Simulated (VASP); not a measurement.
# YSe (Fm-3m) in VASP: notebook, part 2 of 2

VASP 6.6.1. The steps go on from the part before.

### Step 4. Single point, r2SCAN

This run uses another cell than the first one, of 23.42 Å³/atom, 0.980 times its volume.

POSCAR

```
YSe
1.0
    0.0000000000      2.8610738447      2.8610738447
    2.8610738447      0.0000000000      2.8610738447
    2.8610738447      2.8610738447      0.0000000000
Y Se
1 1
Direct
    0.0000000000      0.0000000000      0.0000000000
    0.5000000000      0.5000000000      0.5000000000
```

INCAR.step1

```
PREC = Accurate ; ENCUT = 520
ISMEAR = -1 ; SIGMA = 0.05
LREAL = False ; LASPH = True
NELM = 100 ; NBANDS = 16
GGA = PE ; ALGO = Normal
EDIFF = 1E-4 ; LWAVE = True
LCHARG = False
```

INCAR.step2

```
PREC = Accurate ; ENCUT = 520
EDIFF = 1E-6 ; ISMEAR = -1
SIGMA = 0.05 ; LREAL = False
LASPH = True ; NELM = 100
ALGO = Normal ; ISIF = 2
LWAVE = False ; LCHARG = True
METAGGA = R2SCAN ; LMIXTAU = True
LELF = True ; LVHAR = True
NBANDS = 16 ; ISTART = 1
```

KPOINTS

```
Automatic mesh
0
Gamma
  5 5 5
```

The run is started by

```console
$ cat potpaw_PBE.64/Y_sv/POTCAR potpaw_PBE.64/Se/POTCAR > POTCAR
$ cp INCAR.step1 INCAR
$ mpirun -np 1 vasp_std > vasp.out
$ cp INCAR.step2 INCAR
$ mpirun -np 1 vasp_std > vasp.out
```

Wall time 31 s (1 thread of Intel Xeon 6975P-C (Granite Rapids), shared host); peak memory 0.18 GiB.

It converged, with:

```yaml
Free_energy: -38.6374 eV
Pressure: 1.7 GPa
```

Levels at points of the mesh, in eV from the Fermi level:
```
           k point  band 5  band 6  band 7  band 8  band 9  band 10  band 11  band 12
(0.00, 0.00, 0.00)  -16.15   -3.59   -3.59   -3.59   -0.29    -0.29    -0.29     0.52
```

Caveat: the k points lie up to 0.38 Å⁻¹ apart; the PAW data sets were made with another functional, which shifts forces and pressure a little.

### Step 5. Single point, r2SCAN

This run uses another cell than the first one, of 24.38 Å³/atom, 1.020 times its volume.

POSCAR

```
YSe
1.0
    0.0000000000      2.8994821036      2.8994821036
    2.8994821036      0.0000000000      2.8994821036
    2.8994821036      2.8994821036      0.0000000000
Y Se
1 1
Direct
    0.0000000000      0.0000000000      0.0000000000
    0.5000000000      0.5000000000      0.5000000000
```

INCAR.step1

```
SYSTEM = YSe
ALGO     = Normal         ! electronic algorithm
EDIFF    = 1E-4           ! SCF threshold, eV
ENCUT    = 520            ! plane-wave cutoff, eV
GGA      = PE             ! functional
ISMEAR   = -1             ! smearing method
LASPH    = .True.         ! aspherical terms in the spheres
LCHARG   = .False.        ! write CHGCAR
LREAL    = .False.        ! projectors in reciprocal space
LWAVE    = .True.         ! write WAVECAR
NBANDS   = 16             ! bands
NELM     = 100            ! most SCF steps
PREC     = Accurate       ! precision mode
SIGMA    = 0.05           ! smearing width, eV
```

INCAR.step2

```
SYSTEM = YSe
ALGO     = Normal         ! electronic algorithm
EDIFF    = 1E-7           ! SCF threshold, eV
ENCUT    = 520            ! plane-wave cutoff, eV
ISIF     = 2              ! what is computed and relaxed
ISMEAR   = -1             ! smearing method
ISTART   = 1            
LASPH    = .True.         ! aspherical terms in the spheres
LCHARG   = .False.        ! write CHGCAR
LMIXTAU  = .True.       
LREAL    = .False.        ! projectors in reciprocal space
LWAVE    = .False.        ! write WAVECAR
METAGGA  = R2SCAN         ! meta-GGA
NBANDS   = 16             ! bands
NELM     = 100            ! most SCF steps
PREC     = Accurate       ! precision mode
SIGMA    = 0.05           ! smearing width, eV
```

KPOINTS

```
k-points
0
Gamma
  5 5 5
  0 0 0
```

The run is started by

```console
$ cat potpaw_PBE.64/Y_sv/POTCAR potpaw_PBE.64/Se/POTCAR > POTCAR
$ cp INCAR.step1 INCAR
$ mpirun -np 1 vasp_std > vasp.out
$ cp INCAR.step2 INCAR
$ mpirun -np 1 vasp_std > vasp.out
```

It took 30 s on 1 thread of Intel Xeon 6975P-C (Granite Rapids), shared host; peak memory 0.18 GiB.

The run converged. Its results:

- Free energy: -38.6377 eV
- Pressure: -1.6 GPa

Levels at points of the mesh, in eV from the Fermi level:
```
           k point  band 4  band 5  band 6  band 7  band 8  band 9  band 10  band 11  band 12  band 13
(0.00, 0.00, 0.00)  -24.90  -16.01   -3.60   -3.60   -3.60   -0.26    -0.26    -0.26     0.51     0.51
```

Caveat: the k points lie up to 0.38 Å⁻¹ apart; the PAW data sets were made with another functional, which shifts forces and pressure a little.

### Step 6. Relaxation of cell and atoms, r2SCAN

This run uses another cell than the first one, of 23.15 Å³/atom, 0.969 times its volume.

POSCAR

```
YSe
1.0
    0.0000000000      2.8500000000      2.8500000000
    2.8500000000      0.0000000000      2.8500000000
    2.8500000000      2.8500000000      0.0000000000
Y Se
1 1
Direct
    0.0000000000      0.0000000000      0.0000000000
    0.5000000000      0.5000000000      0.5000000000
```

INCAR.step1

```
PREC     = Accurate       # precision mode
ENCUT    = 600            # plane-wave cutoff, eV
ISMEAR   = -1             # smearing method
SIGMA    = 0.05           # smearing width, eV
LREAL    = False          # projectors in reciprocal space
LASPH    = True           # aspherical terms in the spheres
NELM     = 80             # most SCF steps
GGA      = PE             # functional
ALGO     = Normal         # electronic algorithm
EDIFF    = 1E-4           # SCF threshold, eV
LWAVE    = True           # write WAVECAR
LCHARG   = False          # write CHGCAR
```

INCAR.step2

```
PREC     = Accurate       # precision mode
ENCUT    = 600            # plane-wave cutoff, eV
EDIFF    = 1E-7           # SCF threshold, eV
ISMEAR   = -1             # smearing method
SIGMA    = 0.05           # smearing width, eV
LREAL    = False          # projectors in reciprocal space
LASPH    = True           # aspherical terms in the spheres
NELM     = 80             # most SCF steps
ALGO     = Normal         # electronic algorithm
ISIF     = 3              # what is computed and relaxed
LWAVE    = False          # write WAVECAR
LCHARG   = False          # write CHGCAR
METAGGA  = R2SCAN         # meta-GGA
LMIXTAU  = True         
IBRION   = 2              # ionic algorithm
NSW      = 60             # ionic steps
EDIFFG   = -0.01          # ionic threshold
ISTART   = 1
```

KPOINTS

```
Automatic mesh
0
Gamma
  5 5 5
```

Potentials or basis: VASP PAW PBE potentials, release 64 (Y_sv, Se).

The run is started by

```console
$ cat potpaw_PBE.64/Y_sv/POTCAR potpaw_PBE.64/Se/POTCAR > POTCAR
$ cp INCAR.step1 INCAR
$ mpirun -np 1 vasp_std > vasp.out
$ cp INCAR.step2 INCAR
$ mpirun -np 1 vasp_std > vasp.out
```

Run time: 79 s. Hardware: 1 thread of Intel Xeon 6975P-C (Granite Rapids), shared host; peak memory 0.21 GiB.

Results (log left out):

| Item | Value |
| --- | --- |
| Free energy | -38.6435 eV |
| Relaxed volume | 23.89 Å³/atom |
| Relaxed cell | a = 4.073 Å, b = 4.073 Å, c = 4.073 Å, α = 60.00°, β = 60.00°, γ = 60.00° |
| Space group after relaxing (to 0.05 Å) | Fm-3m (No. 225) |
| Energy gained by relaxing | 6.3 meV/atom |
| Ionic steps | 3 |
| Pressure after relaxing | 0.0 GPa |

Step by step:
```
step  energy change (eV)  largest force (eV/Å)  pressure (GPa)  volume (Å³)
   1              0.0000                0.0000            2.84        46.30
   2             -0.0035                0.0000           -2.16        49.10
   3             -0.0127                0.0000            0.00        47.78
```

Final structure:
```
CELL_PARAMETERS angstrom
0.00000 2.88007 2.88007
2.88007 0.00000 2.88007
2.88007 2.88007 0.00000
ATOMIC_POSITIONS crystal
Y 0.00000 0.00000 0.00000
Se 0.50000 0.50000 0.50000
```

Levels at points of the mesh, in eV from the Fermi level:
| k point | band 5 | band 6 | band 7 | band 8 | band 9 | band 10 | band 11 | band 12 |
| --- | --- | --- | --- | --- | --- | --- | --- | --- |
| (0.00, 0.00, 0.00) | -16.08 | -3.60 | -3.60 | -3.60 | -0.28 | -0.28 | -0.28 | 0.51 |

Caveat: the k points lie up to 0.38 Å⁻¹ apart in the final cell; the PAW data sets were made with another functional, which shifts forces and pressure a little.

### Step 7. Summary

| task | cell | cutoff (eV) | gap on the mesh (eV) | pressure (GPa) |
| --- | --- | --- | --- | --- |
| relaxation of cell and atoms | relaxed from a = 4.074 Å, angles 60.0°, 2 atoms | 600 | none | 0.0 |
| single point | a = 4.074 Å, angles 60.0°, 2 atoms | 520 | none | 0.0 |
| single point | a = 4.046 Å, angles 60.0°, 2 atoms | 520 | none | 1.7 |
| single point | a = 4.100 Å, angles 60.0°, 2 atoms | 520 | none | -1.6 |
| relaxation of cell and atoms | relaxed from a = 4.031 Å, angles 60.0°, 2 atoms | 600 | none | 0.0 |

Alike in all rows: level r2SCAN; potentials or basis VASP PAW PBE potentials, release 64 (Y_sv, Se); no spin polarisation; k mesh 5 × 5 × 5; smearing fermi-dirac 0.05 eV.

Caveats: all runs use coarse meshes; the PAW data sets were made with another functional, which shifts forces and pressure a little; the relaxation stopped at its first step, so nothing moved (some runs).

Total energies depend on the potentials used, so only differences within one code and one set of settings carry meaning.
